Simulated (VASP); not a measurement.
# FeSe2 (R-3m) in VASP: further runs

Runs on FeSe2. Level: PBEsol+U. Tasks: single point.

All numbers are computed with VASP 6.6.1; they aren't measurements. Logs are shortened: lines on timing, memory, paths and dates and some standing lists are left out, and cuts for length are marked.

### 1 The cell of the first run

Symmetry: R-3m, No. 166, trigonal system. The conventional cell has a = 3.769 Å, b = 3.769 Å, c = 17.091 Å, α = 90.00°, β = 90.00°, γ = 120.00°. Within 3.4 Å of Fe (site symmetry -3m) lie 6 Se at 2.58 Å. Within 3.8 Å of Se (site symmetry 3m) lie 3 Fe at 2.58 Å and 12 Se at 3.53 to 3.77 Å.

### 2 Single point, PBEsol+U, collinear spin, ferromagnetic start

Input file INCAR:

```
PREC     = Accurate       # precision mode
ENCUT    = 520            # plane-wave cutoff, eV
EDIFF    = 1E-7           # SCF threshold, eV
ISMEAR   = 0              # smearing method
SIGMA    = 0.05           # smearing width, eV
LREAL    = F              # projectors in reciprocal space
LASPH    = T              # aspherical terms in the spheres
NELM     = 150            # most SCF steps
ALGO     = Normal         # electronic algorithm
ISIF     = 2              # what is computed and relaxed
LWAVE    = F              # write WAVECAR
LCHARG   = F              # write CHGCAR
ISPIN    = 2              # spin polarisation
MAGMOM   = 3 0 0          # initial moments
LORBIT   = 11             # projections on sites
LMAXMIX  = 4              # l up to which the mixer works
LDAU     = T              # DFT+U
LDAUTYPE = 2            
LDAUL    = 2 -1           # shell
LDAUU    = 3 0            # U, eV
LDAUJ    = 0 0          
LDAUPRINT= 1            
GGA      = PS             # functional
NBANDS   = 21             # bands
```

Input file KPOINTS:

```
Automatic mesh
0
Gamma
  6 6 6
```

Input file POSCAR:

```
FeSe2
1.0
    1.8843408000      1.0879246700      5.6970719200
   -1.8843408000      1.0879246700      5.6970719200
    0.0000000000     -2.1758493300      5.6970719200
Fe Se
1 2
Direct
    0.0000000000      0.0000000000      0.0000000000
    0.2520000000      0.2520000000      0.2520000000
    0.7480000000      0.7480000000      0.7480000000
```

Potentials or basis: VASP PAW PBE potentials, release 64 (Fe, Se).

Run with:

```console
cat potpaw_PBE.64/Fe/POTCAR potpaw_PBE.64/Se/POTCAR > POTCAR
mpirun -np 1 vasp_std > vasp.out
```

OUTCAR:

```text
PREC = Accurate
   ENCUT = 520
   EDIFF = 1E-7
   ISMEAR = 0
   LREAL = F
   LASPH = T
   NELM = 150
   ISIF = 2
   ISPIN = 2
   LORBIT = 11
   GGA = PS

 ion  position               nearest neighbor table
   1  0.000  0.000  0.000-   3 2.58   2 2.58   3 2.58   3 2.58   2 2.58   2 2.58
   2  0.252  0.252  0.252-   1 2.58   1 2.58   1 2.58
   3  0.748  0.748  0.748-   1 2.58   1 2.58   1 2.58

  LATTYP: Found a trigonal (rhomboedric) cell.
 ALAT       =     6.0984382263
 COS(alpha) =     0.8090535273

  Lattice vectors:

 A1 = (   1.8843408000,   1.0879246700,   5.6970719200)
 A2 = (  -1.8843408000,   1.0879246700,   5.6970719200)
 A3 = (   0.0000000000,  -2.1758493300,   5.6970719200)

Analysis of symmetry for initial positions (statically):
=====================================================================
 Subroutine PRICEL returns:
 Original cell was already a primitive cell.

 Routine SETGRP: Setting up the symmetry group for a
 trigonal (rhombohedral) supercell.

 Subroutine GETGRP returns: Found 12 space group operations
 (whereof 12 operations were pure point group operations)
 out of a pool of 12 trial point group operations.

The static configuration has the point symmetry D_3d.

Analysis of symmetry for dynamics (positions and initial velocities):
=====================================================================
 Subroutine PRICEL returns:
 Original cell was already a primitive cell.

 Routine SETGRP: Setting up the symmetry group for a
 trigonal (rhombohedral) supercell.

 Subroutine GETGRP returns: Found 12 space group operations
 (whereof 12 operations were pure point group operations)
 out of a pool of 12 trial point group operations.

The dynamic configuration has the point symmetry D_3d.

Analysis of structural, dynamic, and magnetic symmetry:
=====================================================================
 Subroutine PRICEL returns:
[... 178 lines left out ...]
  o =  0.0670  v =  0.0000  0.0000  0.0000  0.0000  0.0000  0.0000 -0.5837 -0.0000  0.0000  0.8119      0.0000  0.0000  0.0000  0.0000  0.0000  0.0000  0.0000  0.0000  0.0000  0.0000
  o =  0.4874  v =  0.0000  0.0000  0.0000  0.0000  0.0000  0.0000  0.8119 -0.0000  0.0000  0.5837      0.0000  0.0000  0.0000  0.0000  0.0000  0.0000  0.0000  0.0000  0.0000  0.0000
  o =  0.4874  v =  0.0000  0.0000  0.0000  0.0000  0.0000 -0.5837  0.0000 -0.0000 -0.8119  0.0000      0.0000  0.0000  0.0000  0.0000  0.0000  0.0000  0.0000  0.0000  0.0000  0.0000
  o =  0.9402  v =  0.0000 -0.7341 -0.0000 -0.0000 -0.6790  0.0000  0.0000  0.0000  0.0000  0.0000      0.0000  0.0000  0.0000  0.0000  0.0000  0.0000  0.0000  0.0000  0.0000  0.0000
  o =  0.9402  v =  0.6790  0.0000  0.0000  0.7341 -0.0000  0.0000  0.0000  0.0000  0.0000  0.0000      0.0000  0.0000  0.0000  0.0000  0.0000  0.0000  0.0000  0.0000  0.0000  0.0000
  o =  0.9539  v =  0.0000 -0.0000  1.0000 -0.0000  0.0000  0.0000  0.0000  0.0000  0.0000  0.0000      0.0000  0.0000  0.0000  0.0000  0.0000  0.0000  0.0000  0.0000  0.0000  0.0000
  o =  0.9541  v =  0.0000 -0.6790 -0.0000  0.0000  0.7341  0.0000  0.0000  0.0000  0.0000  0.0000      0.0000  0.0000  0.0000  0.0000  0.0000  0.0000  0.0000  0.0000  0.0000  0.0000
  o =  0.9541  v = -0.7341  0.0000  0.0000  0.6790 -0.0000  0.0000  0.0000  0.0000  0.0000  0.0000      0.0000  0.0000  0.0000  0.0000  0.0000  0.0000  0.0000  0.0000  0.0000  0.0000

 number of electron      20.0000001 magnetization       4.0264664

 Free energy of the ion-electron system (eV)
  ---------------------------------------------------
  ext. energy  EPLUGINS =         0.00000000
  ---------------------------------------------------
  free energy    TOTEN  =       -14.59366748 eV

  energy without entropy =      -14.59032052  energy(sigma->0) =      -14.59199400

 E-fermi :   2.7780     XC(G=0):  -9.6551

 val. band max:        2.7692400598   @ k =  -0.3333   0.1667   0.1667
 cond. band min:       2.7820843113   @ k =   0.1667   0.1667   0.1667
 fundamental gap:      0.0128442515
 Fermi energy:         2.7780101695

 spin component 1

 k-point     1 :       0.0000    0.0000    0.0000
  band No.  band energies     occupation
      1     -11.1294      1.00000
      2      -9.4520      1.00000
      3      -3.6689      1.00000
      4      -3.3073      1.00000
      5      -3.3073      1.00000
      6      -2.9116      1.00000
[... 1145 lines left out ...]
     20      14.5215      0.00000
     21      15.9799      0.00000

 [... further k-points ...]

------------------------ aborting loop because EDIFF is reached ----------------------------------------

  FORCE on cell =-STRESS in cart. coord.  units (eV):
  Direction    XX          YY          ZZ          XY          YZ          ZX
  --------------------------------------------------------------------------------------
  -------------------------------------------------------------------------------------
  Total       -3.0336903     -3.0336902     -1.4414386      0.0000000     -0.0000000      0.0000000
  in kB      -69.3618377    -69.3618375    -32.9568351      0.0000000     -0.0000000      0.0000000
  external PRESSURE =     -57.2268368 kB  Pullay stress =       0.0000000 kB

 VOLUME and BASIS-vectors are now :
 -----------------------------------------------------------------------------
  energy-cutoff  :      520.00
  volume of cell :       70.07
      direct lattice vectors                 reciprocal lattice vectors
     1.884340800  1.087924670  5.697071920     0.265344783  0.153196882  0.058509588
    -1.884340800  1.087924670  5.697071920    -0.265344783  0.153196882  0.058509588
     0.000000000 -2.175849330  5.697071920     0.000000000 -0.306393764  0.058509589

 POSITION                                       TOTAL-FORCE (eV/Angst)
 -----------------------------------------------------------------------------------
      0.00000      0.00000      0.00000        -0.000000     -0.000000      0.000000
      0.00000      0.00000      4.30699         0.000000      0.000000      0.079393
      0.00000      0.00000     12.78423         0.000000     -0.000000     -0.079393
 -----------------------------------------------------------------------------------
    total drift:                               -0.000000      0.000000     -0.000000

  FREE ENERGIE OF THE ION-ELECTRON SYSTEM (eV)
  ---------------------------------------------------
  free  energy   TOTEN  =       -14.5936674758 eV

  energy  without entropy=      -14.5903205152  energy(sigma->0) =      -14.59199400

 total charge

# of ion       s       p       d       tot
------------------------------------------
    1        0.373   0.421   5.888   6.682
    2        1.487   2.230   0.028   3.745
    3        1.487   2.230   0.028   3.745
--------------------------------------------------
tot          3.347   4.882   5.943  14.171

 magnetization (x)

# of ion       s       p       d       tot
------------------------------------------
    1        0.038   0.042   3.578   3.658
    2        0.010   0.058   0.002   0.070
    3        0.010   0.058   0.002   0.070
--------------------------------------------------
tot          0.057   0.157   3.583   3.797
```

OSZICAR:

```text
N       E                     dE             d eps       ncg     rms          rms(c)
DAV:   1     0.116836538643E+03    0.11684E+03   -0.79745E+03  2696   0.844E+02
DAV:   2    -0.617737571699E+01   -0.12301E+03   -0.11237E+03  2758   0.192E+02
DAV:   3    -0.173955258296E+02   -0.11218E+02   -0.10905E+02  3434   0.657E+01
[... 13 lines left out ...]
DAV:  17    -0.145936618776E+02   -0.15947E-04   -0.49659E-05  3577   0.127E-01    0.175E-02
DAV:  18    -0.145936663555E+02   -0.44778E-05   -0.11461E-05  3841   0.353E-02    0.686E-03
DAV:  19    -0.145936670511E+02   -0.69566E-06   -0.11826E-06  3755   0.102E-02    0.395E-03
DAV:  20    -0.145936673962E+02   -0.34504E-06   -0.14828E-07  2368   0.669E-03    0.185E-03
DAV:  21    -0.145936674758E+02   -0.79601E-07   -0.93874E-08  1735   0.348E-03
   1 F= -.14593667E+02 E0= -.14591994E+02  d E =-.334696E-02  mag=     4.0265
```

It took 2.4 min on 1 thread of Intel Xeon 6975P-C (Granite Rapids), shared host; peak memory 0.43 GiB.

Results:

```
Free energy                                           : -14.5937 eV
Pressure                                              : -5.7 GPa
Largest force                                         : 0.079 eV/Å
Band gap on the k mesh                                : zero (filled and empty bands overlap)
Net moment                                            : 4.03 μB per cell
Site moments                                          : Fe +3.66; Se +0.07 μB
Valence electrons inside the program's atomic spheres : Fe 6.68; Se 3.75
```

Forces on the atoms (eV/Å):
```
Fe   0.000  0.000  0.000
Se   0.000  0.000  0.079
Se   0.000  0.000 -0.079
```

Stress tensor (GPa, compression positive):
```
-6.94  0.00  0.00
 0.00 -6.94  0.00
 0.00  0.00 -3.30
```

Levels at points of the mesh, in eV from the Fermi level:
Spin up:
```tsv
k point	band 10	band 11	band 12	band 13	band 14	band 15
(0.00, 0.00, 0.00)	-0.18	0.16	0.16	0.58	3.96	4.24
(0.50, 0.00, 0.00)	-2.29	-1.89	-1.00	-0.18	4.33	5.31
(0.50, 0.50, 0.00)	-2.25	-1.40	0.45	0.57	3.10	5.10
(0.50, 0.50, 0.50)	-0.46	-0.46	0.39	0.39	4.84	5.26
```
Spin down:
```
           k point  band 5  band 6  band 7  band 8  band 9  band 10  band 11  band 12
(0.00, 0.00, 0.00)   -2.87   -0.03   -0.03    0.18    0.18     0.66     0.86     1.77
(0.50, 0.00, 0.00)   -2.84   -2.74   -2.14   -1.70    0.05     0.53     0.75     1.31
(0.50, 0.50, 0.00)   -2.57   -2.06   -1.93   -1.24    0.02     0.63     0.84     1.89
(0.50, 0.50, 0.50)   -2.80   -1.90   -0.32   -0.32    0.17     0.17     0.83     2.00
```

Eigenvalues of the final occupation matrices:
| site | spin | trace | eigenvalues |
| --- | --- | --- | --- |
| site 1 d | 1 | 4.74 | 0.94 0.94 0.95 0.95 0.95 |
| site 1 d | 2 | 1.16 | 0.05 0.07 0.07 0.49 0.49 |

Caveat: the cell stands under tension; the PAW data sets were made with another functional, which shifts forces and pressure a little; a cell with one magnetic atom can't hold antiferromagnetic order, which such compounds often take.

### 3 Single point, PBEsol+U, collinear spin, ferromagnetic start

Input file INCAR:

```
SYSTEM = FeSe2
ALGO = Normal
EDIFF = 1E-7
ENCUT = 520
GGA = PS
ISIF = 2
ISMEAR = 0
ISPIN = 2
LASPH = .TRUE.
LCHARG = .FALSE.
LDAU = .TRUE.
LDAUJ = 0 0
LDAUL = 2 -1
LDAUPRINT = 1
LDAUTYPE = 2
LDAUU = 3 0
LMAXMIX = 4
LORBIT = 11
LREAL = .FALSE.
LWAVE = .FALSE.
MAGMOM = 1 0 0
NBANDS = 21
NELM = 150
NUPDOWN = 1.0
PREC = Accurate
SIGMA = 0.05
```

Input file KPOINTS:

```
k-points
0
G
  6 6 6
  0 0 0
```

POSCAR is that of step 2.

Potentials or basis: VASP PAW PBE potentials, release 64 (Fe, Se).

Run with:

```console
cat potpaw_PBE.64/Fe/POTCAR potpaw_PBE.64/Se/POTCAR > POTCAR
mpirun -np 1 vasp_std > vasp.out
```

Run time: 7.1 min. Hardware: 1 thread of Intel Xeon 6975P-C (Granite Rapids), shared host; peak memory 0.44 GiB.

It converged, with:

```yaml
Free_energy: -13.8307 eV
Pressure: -10.8 GPa
Largest_force: 1.164 eV/Å
Net_moment: 1.00 μB per cell
Site_moments: Fe +2.19; Se -0.41 μB
Valence_electrons_inside_the_program's_atomic_spheres: Fe 6.89; Se 3.70
```

Forces on the atoms (eV/Å):
```
Fe   0.000  0.000  0.000
Se   0.000  0.000  1.164
Se   0.000  0.000 -1.164
```

Stress tensor (GPa, compression positive):
```
-12.01   0.00   0.00
  0.00 -12.01   0.00
  0.00   0.00  -8.38
```

Eigenvalues of the final occupation matrices:
```csv
site,spin,trace,eigenvalues
site 1 d,1,4.18,0.70 0.70 0.91 0.93 0.93
site 1 d,2,2.02,0.09 0.09 0.47 0.47 0.92
```

Caveat: the cell stands under tension; the PAW data sets were made with another functional, which shifts forces and pressure a little; the total moment is fixed, so each spin has its own Fermi level; a cell with one magnetic atom can't hold antiferromagnetic order, which such compounds often take.
